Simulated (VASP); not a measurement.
Level of theory: PBEsol GGA, VASP's PBE PAW potentials (set 64) (plane waves; VASP).

VASP ran on this input.

File KPOINTS:
```
Automatic mesh
0
Gamma
5 5 9
0 0 0
```

**INCAR**
```
! general
SYSTEM  = Ge2Pt
PREC    = Accurate
ENCUT   = 400
LREAL   = .FALSE.
LASPH   = .TRUE.

! electronic loop
EDIFF   = 1E-6
NELM    = 100
ALGO    = Normal
LMAXMIX = 6

! smearing
ISMEAR  = 1
SIGMA   = 0.1

! functional
GGA     = PS

! ions
IBRION  = 2
NSW     = 60
ISIF    = 3
EDIFFG  = -0.02

! output
LWAVE   = .FALSE.
LCHARG  = .FALSE.
```

POSCAR:
```
Ge2Pt
1.0
  5.7177202704   0.0000000000   0.0000000000
  0.0000000000   6.2127866512   0.0000000000
  0.0000000000   0.0000000000   2.9448241294
Pt Ge
2 4
Cart
  5.7177202704   6.2127866512   0.0000000000
  2.8588601352   3.1063933256   1.4724120647
  0.9542308448   3.9042209118   0.0000000000
  4.7634894256   2.3085657394   0.0000000000
  1.9046292904   0.7978275862   1.4724120647
  3.8130909800   5.4149590650   1.4724120647
```

POTCAR, in this order: Pt Ge_d (PBE.64 set). Program: vasp_std.

Output

File OSZICAR:
```
       N       E                     dE             d eps       ncg     rms          rms(c)
DAV:   1     0.773517574933E+03    0.77352E+03   -0.30205E+04  5160   0.394E+03
DAV:   2     0.100901715215E+03   -0.67262E+03   -0.65387E+03  4066   0.914E+02
DAV:   3    -0.288867350791E+02   -0.12979E+03   -0.12532E+03  4321   0.219E+02
DAV:   4    -0.375507791587E+02   -0.86640E+01   -0.85148E+01  4822   0.643E+01
DAV:   5    -0.377624227656E+02   -0.21164E+00   -0.21119E+00  4642   0.107E+01    0.159E+01
DAV:   6    -0.366656876576E+02    0.10967E+01   -0.16333E+01  5086   0.161E+01    0.937E+00
DAV:   7    -0.360054421084E+02    0.66025E+00   -0.25595E+00  4483   0.103E+01    0.394E+00
DAV:   8    -0.359535180524E+02    0.51924E-01   -0.34046E-01  4891   0.348E+00    0.137E+00
DAV:   9    -0.359308358953E+02    0.22682E-01   -0.92360E-02  4768   0.206E+00    0.314E-01
DAV:  10    -0.359307195241E+02    0.11637E-03   -0.60406E-03  5096   0.627E-01    0.107E-01
DAV:  11    -0.359307135961E+02    0.59280E-05   -0.35254E-04  5099   0.134E-01    0.255E-02
DAV:  12    -0.359307124059E+02    0.11902E-05   -0.40466E-05  5219   0.694E-02    0.912E-03
DAV:  13    -0.359307116926E+02    0.71333E-06   -0.26557E-06  3353   0.145E-02
   1 F= -.35930712E+02 E0= -.35930071E+02  d E =-.359307E+02
       N       E                     dE             d eps       ncg     rms          rms(c)
DAV:   1    -0.359871102099E+02   -0.56398E-01   -0.14518E+00  4666   0.835E+00    0.143E+00
DAV:   2    -0.359539061127E+02    0.33204E-01   -0.10679E-01  4934   0.352E+00    0.811E-01
DAV:   3    -0.359407324226E+02    0.13174E-01   -0.16423E-02  5334   0.125E+00    0.402E-01
DAV:   4    -0.359372659571E+02    0.34665E-02   -0.10399E-02  5092   0.789E-01    0.808E-02
DAV:   5    -0.359373908957E+02   -0.12494E-03   -0.24501E-03  4482   0.526E-01    0.419E-02
DAV:   6    -0.359373844213E+02    0.64745E-05   -0.69969E-05  5456   0.738E-02    0.154E-02
DAV:   7    -0.359373836788E+02    0.74244E-06   -0.68171E-06  4244   0.188E-02
   2 F= -.35937384E+02 E0= -.35937062E+02  d E =-.667199E-02
       N       E                     dE             d eps       ncg     rms          rms(c)
DAV:   1    -0.359417353768E+02   -0.43510E-02   -0.11460E-01  4852   0.231E+00    0.402E-01
DAV:   2    -0.359390643124E+02    0.26711E-02   -0.81606E-03  4998   0.106E+00    0.229E-01
DAV:   3    -0.359380176795E+02    0.10466E-02   -0.14302E-03  5128   0.389E-01    0.114E-01
DAV:   4    -0.359377414913E+02    0.27619E-03   -0.87292E-04  5257   0.232E-01    0.231E-02
DAV:   5    -0.359377518091E+02   -0.10318E-04   -0.21852E-04  4498   0.160E-01    0.117E-02
DAV:   6    -0.359377512391E+02    0.57005E-06   -0.57426E-06  4479   0.223E-02
   3 F= -.35937751E+02 E0= -.35937498E+02  d E =-.703955E-02
       N       E                     dE             d eps       ncg     rms          rms(c)
DAV:   1    -0.360337168956E+02   -0.95965E-01   -0.17247E+00  5131   0.131E+01    0.194E+00
DAV:   2    -0.359629110234E+02    0.70806E-01   -0.22644E-01  4730   0.457E+00    0.996E-01
DAV:   3    -0.359454296159E+02    0.17481E-01   -0.32949E-02  5441   0.175E+00    0.518E-01
DAV:   4    -0.359384649809E+02    0.69646E-02   -0.12132E-02  5778   0.946E-01    0.132E-01
DAV:   5    -0.359383415393E+02    0.12344E-03   -0.25665E-03  4385   0.563E-01    0.682E-02
DAV:   6    -0.359383276432E+02    0.13896E-04   -0.21466E-04  4645   0.107E-01    0.290E-02
DAV:   7    -0.359383235011E+02    0.41421E-05   -0.35666E-05  4473   0.446E-02    0.622E-03
DAV:   8    -0.359383240466E+02   -0.54545E-06   -0.18920E-06  3210   0.102E-02
   4 F= -.35938324E+02 E0= -.35938105E+02  d E =-.572807E-03
       N       E                     dE             d eps       ncg     rms          rms(c)
DAV:   1    -0.359575878974E+02   -0.19264E-01   -0.33452E-01  5157   0.590E+00    0.842E-01
DAV:   2    -0.359439807564E+02    0.13607E-01   -0.42067E-02  4730   0.206E+00    0.439E-01
DAV:   3    -0.359406718359E+02    0.33089E-02   -0.65788E-03  5454   0.792E-01    0.226E-01
DAV:   4    -0.359393391302E+02    0.13327E-02   -0.23032E-03  5933   0.413E-01    0.575E-02
DAV:   5    -0.359393071079E+02    0.32022E-04   -0.48469E-04  4372   0.244E-01    0.282E-02
DAV:   6    -0.359393021532E+02    0.49548E-05   -0.33091E-05  4872   0.433E-02    0.115E-02
DAV:   7    -0.359393008665E+02    0.12867E-05   -0.48190E-06  3731   0.163E-02    0.265E-03
DAV:   8    -0.359393006711E+02    0.19536E-06   -0.29575E-07  2310   0.469E-03
   5 F= -.35939301E+02 E0= -.35939080E+02  d E =-.154943E-02
       N       E                     dE             d eps       ncg     rms          rms(c)
DAV:   1    -0.359397298454E+02   -0.42898E-03   -0.11212E-01  5112   0.193E+00    0.969E-02
DAV:   2    -0.359397424698E+02   -0.12624E-04   -0.22185E-03  4711   0.385E-01    0.530E-02
DAV:   3    -0.359396983151E+02    0.44155E-04   -0.12994E-04  5792   0.100E-01    0.309E-02
DAV:   4    -0.359396779087E+02    0.20406E-04   -0.54946E-05  5261   0.827E-02    0.630E-03
DAV:   5    -0.359396783304E+02   -0.42169E-06   -0.14076E-05  4255   0.470E-02    0.410E-03
DAV:   6    -0.359396784881E+02   -0.15766E-06   -0.10151E-06  2295   0.118E-02
   6 F= -.35939678E+02 E0= -.35939416E+02  d E =-.377817E-03
       N       E                     dE             d eps       ncg     rms          rms(c)
DAV:   1    -0.359397899927E+02   -0.11166E-03   -0.65049E-02  5102   0.147E+00    0.739E-02
DAV:   2    -0.359397966887E+02   -0.66960E-05   -0.12897E-03  4711   0.293E-01    0.402E-02
DAV:   3    -0.359397713296E+02    0.25359E-04   -0.75844E-05  5784   0.763E-02    0.235E-02
DAV:   4    -0.359397595657E+02    0.11764E-04   -0.31789E-05  5263   0.630E-02    0.479E-03
DAV:   5    -0.359397598913E+02   -0.32562E-06   -0.81436E-06  4254   0.356E-02
   7 F= -.35939760E+02 E0= -.35939460E+02  d E =-.459220E-03
```

File OUTCAR:
```
------------------------ aborting loop because EDIFF is reached ----------------------------------------
  FORCE on cell =-STRESS in cart. coord.  units (eV):
  Direction    XX          YY          ZZ          XY          YZ          ZX
  --------------------------------------------------------------------------------------
  Total        0.1061660      0.1192187      0.0758669      0.0000000      0.0000000      0.0000000
  in kB        1.6289062      1.8291743      1.1640267      0.0000000      0.0000000      0.0000000
  external PRESSURE =       1.5407024 kB  Pullay stress =       0.0000000 kB
  volume of cell :      104.42
      direct lattice vectors                 reciprocal lattice vectors
     5.781035301 -0.000000000  0.000000000     0.172979397 -0.000000000  0.000000000
     0.000000000  6.197960121  0.000000000     0.000000000  0.161343407  0.000000000
     0.000000000  0.000000000  2.914375589     0.000000000  0.000000000  0.343126673
  FREE ENERGIE OF THE ION-ELECTRON SYSTEM (eV)
  ---------------------------------------------------
  free  energy   TOTEN  =       -35.9397598913 eV

  energy  without entropy=      -35.9388596181  energy(sigma->0) =      -35.93945980

 reached required accuracy - stopping structural energy minimisation
```
(Selected blocks of OUTCAR.)

File CONTCAR:
```
Ge2Pt
   1.00000000000000
     5.7810353014336755   -0.0000000000000000    0.0000000000000000
     0.0000000000000000    6.1979601214600653    0.0000000000000000
     0.0000000000000000    0.0000000000000000    2.9143755890225465
  Pt              Ge
     2     4
Direct
     0.0000000000000000    0.0000000000000000    0.0000000000000000
     0.5000000000000000    0.5000000000000000    0.5000000000000000
     0.1670755418220436    0.6282326848537400    0.0000000000000000
     0.8329244581779565    0.3717673151462599    0.0000000000000000
     0.3329244581779565    0.1282326848537400    0.5000000000000000
     0.6670755418220435    0.8717673151462600    0.5000000000000000
```

The structure comes from a measured Ge2Pt entry (Pnnm) of the Crystallography Open Database, whose conditions weren't checked. This run relaxes it. Symmetry was kept, so distortions that lower it aren't found. The start is the result of an earlier pass.
